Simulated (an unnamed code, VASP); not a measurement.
**Cross-check of W (dimer W chain) between VASP and the unnamed code**

One calculation is typed for both programs; each brings its own data sets. How far apart do they land? The structure shown is the end of the unnamed-code relaxation below.

Main program and level: unnamed code; plane waves, with VASP 6.6.1 beside it; PBE and PBEsol.

### Step 1. Starting point

The cell holds 2 atoms: 2 W. Cell: a = 7.500 Å, b = 7.500 Å, c = 4.830 Å, α = 90.0°, β = 90.0°, γ = 90.0°. Vacuum lies along a and b. The structure's axis is c.

### Step 2. The unnamed code: relaxation, PBE

The unnamed code runs on its default PAW (the set named soft_2) files.

This run makes the geometry at which the two programs are then compared.

input.yaml reads:

```yaml
crystal:
  lattice:
    - [7.5, 0.0, 0.0]
    - [0.0, 7.5, 0.0]
    - [0.0, 0.0, 6.156]
  atoms:
    - { symbol: W, position: [0.5, 0.5, 0.0] }
    - { symbol: W, position: [0.5, 0.5, 0.45] }
kpoints:
  mp_grid: { grid: [1, 1, 13] }
scf:
  occupations: { method: fermi_dirac, width: 0.05 }
hamiltonian:
  xc: pbe
relax:
  cell: { fix: [a, b, alpha, beta, gamma] }
  max_steps: 60
```

Command:

```sh
$ dft run input.yaml --threads 4 --pin off --max-ram 8192MiB --backend cpu --events-out ev --progress --plain --runs-dir out
```

Numbers of over 12 decimals in the logs are rounded to 6 here.

Log:

```text
Engine: dft, aarch64-unknown-linux-gnu
Pseudopotentials: kind: paw
Pseudopotential: W, paw, valence charge 14, recommended cutoff 420 eV (normal), W.paw
Functional definition: PBE
  parameter kappa = 0.804
  parameter beta = 0.066725
  exchange = pbe_x(kappa = kappa, mu = beta*pi^2/3)
  correlation = pbe_c(beta = beta)
Crystal: 2 atoms, lattice volume = 346.275 Å³
Basis set: ecut = 420 eV, 6733 PW (Γ), exchange–correlation on 108×108×90 points (8 copies of the dense FFT grid, shifted against one another)
Bands: 18, of which v1, the nominal top of the filled ones, is band 14 counted from 1 (13 counted from 0)
Symmetry: 16 space group operations
Space group: P4/mmm (ITA 123), of the structure as read, at distance tolerance 7.0e-5 Å
k-points: 7 of 13
Non-local potential: W, projectors of the file, l = 0: 3, l = 1: 2, l = 2: 2, l = 3: 1
PAW form: soft (Blöchl's): semilocal exchange-correlation on the pseudo side does not see the compensation charge
PAW one-centre angular grid: W, 590 points (default); XC on 64 Gauss nodes
Initial density: superposition of atomic densities (neutral atoms: chi_scale 0, normalization atom), corrected by the library's trained network
Initial wavefunctions: pseudopotential atomic-orbital guess
Functional: x = pbe(κ = 0.804, μ = 0.219515), c = pbe(β = 0.066725)
SCF iter   1: F=—  HF=-20754.311044 eV  |F-HF|=—  |Δ(HF+E_count)|=         —  Δρ=4.68e-3  dr2=6.43e-2  ethr=1.77e-3  ⟨swp⟩=5.6  Hψ=549  notcnv=0
preconditioner: auto → LDOS  [metal: Δε(μ)=0.020 eV  Ē_g=1.338 eV  σ=0.050 eV  W_gap=0.10  n_scr=30 (ndim 8)  ℏωp=6.9 eV  f_vac=0.611  D(μ)=14.51/eV (n_scr^D=120)  β→1.0]
SCF iter   2: F=—  HF=-20754.302366 eV  |F-HF|=—  |Δ(HF+E_count)|=   8.68e-3  Δρ=1.59e-3  dr2=1.47e-2  ethr=2.30e-4  ⟨swp⟩=2.3  Hψ=254  notcnv=0
SCF iter   3: F=—  HF=-20754.301600 eV  |F-HF|=—  |Δ(HF+E_count)|=   7.67e-4  Δρ=5.51e-4  dr2=3.37e-3  ethr=5.23e-5  ⟨swp⟩=2.0  Hψ=191  notcnv=0
SCF iter   4: F=—  HF=-20754.301098 eV  |F-HF|=—  |Δ(HF+E_count)|=   5.01e-4  Δρ=2.03e-4  dr2=2.03e-4  ethr=1.21e-5  ⟨swp⟩=2.0  Hψ=164  notcnv=0
SCF iter   5: F=—  HF=-20754.301115 eV  |F-HF|=—  |Δ(HF+E_count)|=   1.67e-5  Δρ=6.55e-5  dr2=3.26e-5  ethr=7.26e-7  ⟨swp⟩=2.0  Hψ=164  notcnv=0
SCF iter   6: F=—  HF=-20754.300892 eV  |F-HF|=—  |Δ(HF+E_count)|=   2.23e-4  Δρ=1.20e-5  dr2=1.69e-6  ethr=1.16e-7  ⟨swp⟩=2.0  Hψ=171  notcnv=0
SCF iter   7: F=-20754.300892 eV  HF=-20754.300892 eV  |F-HF|=2.77e-8  |Δ(HF+E_count)|=   6.52e-8  Δρ=4.12e-6  dr2=8.35e-8  ethr=3.57e-10  ⟨swp⟩=3.9  Hψ=513  notcnv=0
SCF 1 converged in 7 iterations: F = -20754.300892 eV  dr2 = 8.35e-8
  greatest PAW one-centre occupation: 0.999 electrons in one spin orbital (limit 2), on the W atom at site 1 (counted from 0), in its partial waves of l = 0
relax step   1: F+E_penalty+E_count = -20754.30089194 eV  Δ(F+E_penalty+E_count) = +0.000e0 eV  max|allowed force component| = 4.939e0 eV/Å  Δτ_max = 0.0000 Å  P = -3.578 GPa  Ω = 346.275 Å³  fix = [a, b, alpha, beta, gamma]  reactions: a -0.234, b -0.234 GPa  (7 SCF iters, dr2 threshold 1.00e-7 eV, accepted)
[...]
relax step   8: F+E_penalty+E_count = -20758.90737014 eV  Δ(F+E_penalty+E_count) = -1.858e-2 eV  max|allowed force component| = 2.316e-2 eV/Å  Δτ_max = 0.0068 Å  P = -0.033 GPa  Ω = 270.066 Å³  energy of the carried Pulay correction = +2.237e-3 eV  fix = [a, b, alpha, beta, gamma]  reactions: a -0.236, b -0.236 GPa  (6 SCF iters, dr2 threshold 2.00e-7 eV, accepted)
[...]
relax step   9: F+E_penalty+E_count = -20758.90927592 eV  Δ(F+E_penalty+E_count) = -1.906e-3 eV  max|allowed force component| = 4.909e-2 eV/Å  Δτ_max = 0.0070 Å  P = -0.183 GPa  Ω = 271.822 Å³  energy of the carried Pulay correction = +2.174e-3 eV  fix = [a, b, alpha, beta, gamma]  reactions: a -0.235, b -0.235 GPa  (5 SCF iters, dr2 threshold 2.00e-7 eV, accepted)
[...]
relax step  10: F+E_penalty+E_count = -20758.90931510 eV  Δ(F+E_penalty+E_count) = -3.918e-5 eV  max|allowed force component| = 1.326e-4 eV/Å  Δτ_max = 0.0002 Å  P = -0.157 GPa  Ω = 271.714 Å³  energy of the carried Pulay correction = +2.178e-3 eV  fix = [a, b, alpha, beta, gamma]  reactions: a -0.235, b -0.235 GPa  (4 SCF iters, dr2 threshold 1.51e-7 eV, accepted)
[...]
relax step  11: F+E_penalty+E_count = -20758.90819771 eV  Δ(F+E_penalty+E_count) = +1.117e-3 eV  max|allowed force component| = 2.057e-3 eV/Å  Δτ_max = 0.0000 Å  P = -0.159 GPa  Ω = 271.714 Å³  fix = [a, b, alpha, beta, gamma]  reactions: a -0.237, b -0.237 GPa  stress off target by 3.57e-3 GPa on what of the cell is left free  SCF on the basis re-selected at this cell (its energy is not comparable with the rows above)  (6 SCF iters)
basis re-selected at this cell: Δ(F+E_penalty+E_count) = +1.117e-3 eV, ΔP = -0.002 GPa vs the last step (what re-selecting the basis moved, of the pressure what is left beyond the Pulay correction that the steps carried, after the strain that the cell walked since its last selection, with what the two solves' SCF thresholds leave and, on support functions, any second-order correction that the steps lacked; it is no measure of the basis error at this ecutwfc). The dense FFT grid was sized anew with the basis: this SCF ran on 54×54×36 points, the steps before it on 54×54×45, so part of this shift can come from that change (see relax.cell in the input reference). [rest of the remark cut]
SCF converged after 6 iterations
Free energy (F): -20758.908198 eV
Harris-Foulkes:  -20758.908198 eV  (|F-HF|=1.46e-11)
Internal energy: -20758.907662 eV  (E = F + TS)
E sigma→0 (E₀):  -20758.907930 eV
Entropy (-TS):   -0.000535 eV (-0.268 meV/atom)
Fermi energy:    -0.962495 eV
--- Per-component energies (eV) ---
  E_band       = -800.151497
  E_kinetic    = 898.703747
  E_local      = -5822.407212  (includes V_loc(G=0)·N_el)
  E_nonlocal   = 14.909888
  E_hartree    = 2414.194348
  E_xc         = -524.383941
  E_vxc        = -464.792244  (∫ρ·V_xc dr)
  E_paw        = -17129.317131  (= ΣΔE_a)
  E_vpaw       = -254.954084  (= ΣTr[D̂ρ^β])
  E_aug_tail   = -0.000126  (compensation charges beyond the density's cutoff)
  E_ewald      = -610.607235
  E_smearing   = -0.000535  (= −TS)
  E_closure    = -0.000000  (closes the sum)
  Σ components = -20758.908198   (vs F -20758.908198, Δ=0.00e0)
--- Forces (eV/Å), atoms counted from 1 ---
  atom   1  W      0.00000000     0.00000000    -0.00205736
  atom   2  W      0.00000000     0.00000000     0.00205736
  max |Σ_I F_I| component: 4.34e-19 eV/Å
--- Stress (GPa, compression-positive) ---
       -0.236816       0.000000       0.000000
        0.000000      -0.236816       0.000000
        0.000000       0.000000      -0.003570
  P = ⅓ Tr σ = -0.1591 GPa (-1.591 kbar)
--- Relaxed structure (10 steps of the walk, 10 accepted, 1 SCFs on fresh bases) ---
  F+E_penalty+E_count = -20758.90819771 eV   max|allowed force component| = 2.057e-3 eV/Å   (the final SCF, on the basis selected at the relaxed cell)
  cell:  # Å, volume = 271.7136 Å³
    - [7.5, 0.0, 0.0]
    - [0.0, 7.5, 0.0]
    - [0.0, 0.0, 4.830465]
  atoms:
    - { symbol: W, position: [0.5, 0.5, 0.018036] }
    - { symbol: W, position: [0.5, 0.5, 0.431964] }
```

The job ended after 7.3 s (4 threads of Arm Neoverse V2, shared host).

In the SCF lines HF is the Harris–Foulkes energy and dr2 the Hartree energy of the density residual, in eV; the loop may stop once dr2 is under the threshold and the program's other checks hold. Hψ counts applications of the Hamiltonian.

### Step 3. VASP: single point, PBE, pair 1

The same cell, functional, mesh and smearing now go to VASP, with its own data sets.

Lines of VASP's logs that name or quote its potential files are left out.

INCAR reads:

```
SYSTEM = W
PREC = Accurate
ENCUT = 600
EDIFF = 1E-06
NELM = 120
ISMEAR = -1
SIGMA = 0.05
LREAL = .FALSE.
ALGO = Normal
GGA = PE
NBANDS = 12
LASPH = .TRUE.
LORBIT = 11
LWAVE = .FALSE.
LCHARG = .FALSE.
ISIF = 2
GGA_COMPAT = .FALSE.
EFERMI = MIDGAP
KPAR = 2
```

POSCAR reads:

```
W
1.0
    7.5000000000      0.0000000000      0.0000000000
    0.0000000000      7.5000000000      0.0000000000
    0.0000000000      0.0000000000      4.8304647677
W
2
Direct
    0.5000000000      0.5000000000      0.0180360183
    0.5000000000      0.5000000000      0.4319639817
```

KPOINTS reads:

```
Automatic mesh
0
Gamma
1 1 13
0 0 0
```

PAW data sets: W (PBE family, release 64).

Command:

```sh
$ mpirun -np 2 vasp_std
```

Log:

```text
[banner, memory and clock lines left out]
running    2 mpi-ranks, on    1 nodes
 distrk:  each k-point on    1 cores,    2 groups
 distr:  one band on    1 cores,    1 groups

 POSCAR found type information on POSCAR W
 POSCAR found :  1 types and       2 ions
 LDA part: xc-table for (Slater+PW92), standard interpolation
 POSCAR, INCAR and KPOINTS ok, starting setup
 FFT: planning ... GRIDC
 FFT: planning ... GRID_SOFT
 FFT: planning ... GRID
 WAVECAR not read
 entering main loop
       N       E                     dE             d eps       ncg     rms          rms(c)
DAV:   1     0.519280049047E+02    0.51928E+02   -0.34438E+03   168   0.732E+02
DAV:   2    -0.662963219652E+01   -0.58558E+02   -0.55713E+02   324   0.921E+01
DAV:   3    -0.166827107959E+02   -0.10053E+02   -0.97440E+01   224   0.523E+01
DAV:   4    -0.170229667974E+02   -0.34026E+00   -0.32617E+00   224   0.103E+01
DAV:   5    -0.170351249537E+02   -0.12158E-01   -0.12135E-01   260   0.173E+00    0.128E+01
DAV:   6    -0.161233381180E+02    0.91179E+00   -0.25562E+00   200   0.638E+00    0.767E+00
DAV:   7    -0.160137598451E+02    0.10958E+00   -0.38111E-01   204   0.271E+00    0.194E+00
DAV:   8    -0.160054682766E+02    0.82916E-02   -0.25247E-02   172   0.103E+00    0.157E-01
DAV:   9    -0.160056920100E+02   -0.22373E-03   -0.14707E-03   256   0.180E-01    0.655E-02
DAV:  10    -0.160060170461E+02   -0.32504E-03   -0.90907E-04   236   0.126E-01    0.280E-02
DAV:  11    -0.160063037869E+02   -0.28674E-03   -0.16177E-04   168   0.956E-02    0.113E-02
DAV:  12    -0.160063622756E+02   -0.58489E-04   -0.45190E-05   168   0.400E-02    0.129E-02
DAV:  13    -0.160063948074E+02   -0.32532E-04   -0.25481E-05   168   0.379E-02    0.255E-03
DAV:  14    -0.160063962826E+02   -0.14752E-05   -0.33970E-06   192   0.142E-02    0.323E-03
DAV:  15    -0.160063962571E+02    0.25460E-07   -0.52444E-07   184   0.607E-03
   1 F= -.16006396E+02 E0= -.16005662E+02  d E =-.146946E-02
```

Hardware: 2 MPI ranks of Intel Xeon Platinum 8259CL at 2.50GHz (Skylake/Cascade Lake), shared host.

From OUTCAR (step 3):

```text
ion  position               nearest neighbor table
   1  0.500  0.500  0.018-   2 2.00   2 2.83
   2  0.500  0.500  0.432-   1 2.00   1 2.83

  LATTYP: Found a simple tetragonal cell.
 ALAT       =     7.5000000000
 C/A-ratio  =     0.6440619690

 Subroutine GETGRP returns: Found 16 space group operations
 (whereof  8 operations were pure point group operations)

The static configuration has the point symmetry C_4v.
 The point group associated with its full space group is D_4h.

 Found      7 irreducible k-points:

   k-points           NKPTS =      7   k-points in BZ     NKDIM =      7   number of bands    NBANDS=     12

   dimension x,y,z NGX =    60 NGY =   60 NGZ =   40
   dimension x,y,z NGXF=   120 NGYF=  120 NGZF=   80

   ENCUT  =  600.0 eV  44.10 Ry    6.64 a.u.  14.98 14.98  9.65*2*pi/ulx,y,z

   NELECT =      12.0000    total number of electrons

 k-points in reciprocal lattice and weights: Automatic mesh
   0.00000000  0.00000000  0.00000000       0.077
   0.00000000  0.00000000  0.07692308       0.154
   0.00000000  0.00000000  0.15384615       0.154
   0.00000000  0.00000000  0.23076923       0.154
   0.00000000  0.00000000  0.30769231       0.154
   0.00000000  0.00000000  0.38461538       0.154
   0.00000000  0.00000000  0.46153846       0.154

 average (electrostatic) potential at core
       1 -47.7990       2 -47.7990

 E-fermi :  -2.7403

 k-point     1 :       0.0000    0.0000    0.0000
  band No.  band energies     occupation
    ...
      2      -6.0002      2.00000
      3      -6.0002      2.00000
      4      -5.0863      2.00000
      5      -3.4398      2.00000
      6      -3.4076      2.00000
      7      -0.8019      0.00000
      8      -0.8019      0.00000
      9      -0.8002      0.00000
     10      -0.7953      0.00000
     11      -0.6422      0.00000
    ...

 k-point     2 :       0.0000    0.0000    0.0769
  band No.  band energies     occupation
    ...
      2      -5.9551      2.00000
      3      -5.9551      2.00000
      4      -5.0600      2.00000
      5      -3.4219      2.00000
      6      -3.3903      2.00000
      7      -0.8349      0.00000
      8      -0.8288      0.00000
      9      -0.8288      0.00000
     10      -0.8287      0.00000
     11      -0.7600      0.00000
    ...

 k-point     3 :       0.0000    0.0000    0.1538
  band No.  band energies     occupation
    ...
      2      -5.8237      2.00000
      3      -5.8237      2.00000
      4      -4.9833      2.00000
      5      -3.3704      1.99999
      6      -3.3402      1.99999
      7      -1.0629      0.00000
      8      -0.9325      0.00000
      9      -0.9227      0.00000
     10      -0.9226      0.00000
     11      -0.9226      0.00000
    ...

  Total       -0.4042697     -0.4042697    -10.0902881      0.0000000      0.0000000      0.0000000
  in kB       -2.3838029     -2.3838029    -59.4980458      0.0000000      0.0000000      0.0000000
  external PRESSURE =     -21.4218838 kB  Pullay stress =       0.0000000 kB

  energy-cutoff  :      600.00
  volume of cell :      271.71
      direct lattice vectors                 reciprocal lattice vectors
     7.500000000  0.000000000  0.000000000     0.133333333  0.000000000  0.000000000
     0.000000000  7.500000000  0.000000000     0.000000000  0.133333333  0.000000000
     0.000000000  0.000000000  4.830464768     0.000000000  0.000000000  0.207019417

 POSITION                                       TOTAL-FORCE (eV/Angst)
 -----------------------------------------------------------------------------------
      3.75000      3.75000      0.08712         0.000000      0.000000      4.982838
      3.75000      3.75000      2.08659         0.000000     -0.000000     -4.982838
 -----------------------------------------------------------------------------------
    total drift:                                0.000000      0.000000     -0.000000

  FREE ENERGIE OF THE ION-ELECTRON SYSTEM (eV)
  ---------------------------------------------------
  free  energy   TOTEN  =       -16.0063962571 eV

  energy  without entropy=      -16.0049267960  energy(sigma->0) =      -16.00566153

 total charge
# of ion       s       p       d       tot
------------------------------------------
    1        0.578   0.143   4.532   5.253
    2        0.578   0.143   4.532   5.253
--------------------------------------------------
tot          1.155   0.286   9.064  10.505

[... 3 further parts left out ...]
```

### Step 4. Differences

Known differences besides the potentials themselves: the data sets hold 28 valence electrons in the unnamed code (on its default PAW (the set named soft_2) files) and 12 in VASP; the cutoff is 420 eV in the unnamed code and 600 eV in VASP; the unnamed code's pressure holds a Pulay correction, VASP's none. Total energies have different zeros and are not compared.

Compared:

```csv
quantity,unnamed code,VASP,difference
pressure (GPa),-0.16,-2.14,+1.98
gap on the k mesh (eV),0.655,0.536,+0.119
```

Forces (eV/Å; atoms numbered as in POSCAR):

```csv
atom,"unnamed code x, y, z","VASP x, y, z"
W1,"0.000, 0.000, -0.002","0.000, 0.000, 4.983"
W2,"0.000, 0.000, 0.002","0.000, 0.000, -4.983"
```

The forces differ by 2878 meV/Å r.m.s., where the r.m.s. force is 0.001 eV/Å in the unnamed code and 2.877 eV/Å in VASP: the atoms lie near their places of rest in the unnamed code, so a percentage would say little (all taken over all components). A gap on the mesh is an upper bound, since the band edges may lie between its points; neither run holds spin-orbit coupling, which can move the band edges of a compound of W.

### Step 5. The unnamed code: relaxation, PBE

This run makes the geometry at which the two programs are then compared.

The structure compared here is the end of the unnamed-code relaxation.

input.yaml, the sections that differ from step 2:

```yaml
crystal:
  lattice:
    - [7.5, 0.0, 0.0]
    - [0.0, 7.5, 0.0]
    - [0.0, 0.0, 6.156]
  atoms:
    - { symbol: W, position: [0.5, 0.5, 0.0], spin: 2.0 }
    - { symbol: W, position: [0.5, 0.5, 0.45], spin: 2.0 }
magnetization:
  spin_polarized: true
# kpoints, scf, hamiltonian, relax: as in step 2
```

Command:

```sh
$ dft run input.yaml --threads 4 --pin off --max-ram 8192MiB --backend cpu --events-out ev --progress --plain --runs-dir out
```

Log:

```text
[...]
Crystal: 2 atoms, lattice volume = 346.275 Å³
Basis set: ecut = 420 eV, 6733 PW (Γ), exchange–correlation on 108×108×90 points (8 copies of the dense FFT grid, shifted against one another)
Bands: 20, of which v1, the nominal top of the filled ones, is band 14 counted from 1 (13 counted from 0)
Symmetry: 16 space group operations
[...]
0.000000      -0.236801       0.000000
        0.000000       0.000000      -0.016055
  P = ⅓ Tr σ = -0.1632 GPa (-1.632 kbar)
--- Relaxed structure (11 steps of the walk, 9 accepted, 1 SCFs on fresh bases) ---
[...]
cell:  # Å, volume = 271.7473 Å³
    - [7.5, 0.0, 0.0]
    - [0.0, 7.5, 0.0]
    - [0.0, 0.0, 4.831063]
  atoms:
    - { symbol: W, position: [0.5, 0.5, 0.018049] }
    - { symbol: W, position: [0.5, 0.5, 0.431951] }
[key lines of the parts left out:]
SCF converged after 8 iterations
Magnetization: 0.0000 μB (14.0000 up, 14.0000 down)
Free energy (F): -20758.908199 eV
Fermi energy:    -0.963554 eV
```

The job ended after 24 s (4 threads of Arm Neoverse V2, shared host).

### Step 6. VASP: single point, PBE, pair 2

The same cell, functional, mesh and smearing now go to VASP, with its own data sets.

INCAR reads:

```
SYSTEM = W
PREC = Accurate
ENCUT = 600
EDIFF = 1E-06
NELM = 200
ISMEAR = -1
SIGMA = 0.05
LREAL = .FALSE.
ALGO = Normal
GGA = PE
NBANDS = 13
ISPIN = 2
MAGMOM = 0 0
LASPH = .TRUE.
LMAXMIX = 4
LORBIT = 11
LWAVE = .FALSE.
LCHARG = .FALSE.
ISIF = 2
GGA_COMPAT = .FALSE.
KPAR = 2
```

POSCAR reads:

```
W
1.0
    7.5000000000      0.0000000000      0.0000000000
    0.0000000000      7.5000000000      0.0000000000
    0.0000000000      0.0000000000      4.8310629836
W
2
Direct
    0.5000000000      0.5000000000      0.0180490486
    0.5000000000      0.5000000000      0.4319509514
```

KPOINTS is that of step 3.

Command:

```sh
$ mpirun -np 2 vasp_std
```

Log:

```text
[... set-up lines as in an earlier step ...]
 entering main loop
       N       E                     dE             d eps       ncg     rms          rms(c)
DAV:   1     0.500865222563E+02    0.50087E+02   -0.34019E+03   364   0.672E+02
DAV:   2    -0.699808794928E+01   -0.57085E+02   -0.52924E+02   663   0.912E+01
DAV:   3    -0.167755108614E+02   -0.97774E+01   -0.93947E+01   492   0.482E+01
DAV:   4    -0.170258948641E+02   -0.25038E+00   -0.24732E+00   453   0.904E+00
[...]
DAV:  14    -0.160057706991E+02   -0.24951E-04   -0.17075E-05   364   0.296E-02    0.361E-03
DAV:  15    -0.160057733956E+02   -0.26965E-05   -0.40431E-06   364   0.148E-02    0.224E-03
DAV:  16    -0.160057735835E+02   -0.18792E-06   -0.70679E-07   406   0.662E-03
   1 F= -.16005774E+02 E0= -.16005029E+02  d E =-.149010E-02  mag=    -0.0000
```

OUTCAR, selected parts (step 6):

```text
  Total       -0.4057562     -0.4057562    -10.1027974      0.0000000      0.0000000     -0.0000000
  in kB       -2.3922718     -2.3922718    -59.5644315      0.0000000      0.0000000     -0.0000000
  external PRESSURE =     -21.4496583 kB  Pullay stress =       0.0000000 kB

 POSITION                                       TOTAL-FORCE (eV/Angst)
 -----------------------------------------------------------------------------------
      3.75000      3.75000      0.08720         0.000000      0.000000      4.983388
      3.75000      3.75000      2.08678         0.000000     -0.000000     -4.983388
 -----------------------------------------------------------------------------------
    total drift:                                0.000000      0.000000     -0.000000

  FREE ENERGIE OF THE ION-ELECTRON SYSTEM (eV)
  ---------------------------------------------------
  free  energy   TOTEN  =       -16.0057735835 eV

  energy  without entropy=      -16.0042834815  energy(sigma->0) =      -16.00502853

 magnetization (x)
# of ion       s       p       d       tot
------------------------------------------
    1        0.000  -0.000   0.000   0.000
    2        0.000  -0.000   0.000   0.000
--------------------------------------------------
tot          0.000  -0.000   0.000   0.000

[... 3 further parts left out ...]
[key lines of the parts left out:]
E-fermi :  -2.7411
```

[end of part 1 of 2]

[Lines on the potential files, build, host, timing and source positions are cut from VASP's logs without a mark.]

[Logs are printed without paths, hosts, clocks, repeated set-up lines and the standing remarks that a program may print on its own settings, such as how far it seeks lower states.]

[Hosts, paths, dates, database ids (printed as entryN), source tags and the programs' standing remarks are cut or masked in the printed files.]

[VASP runs that did not converge can be left out without a line of their own.]
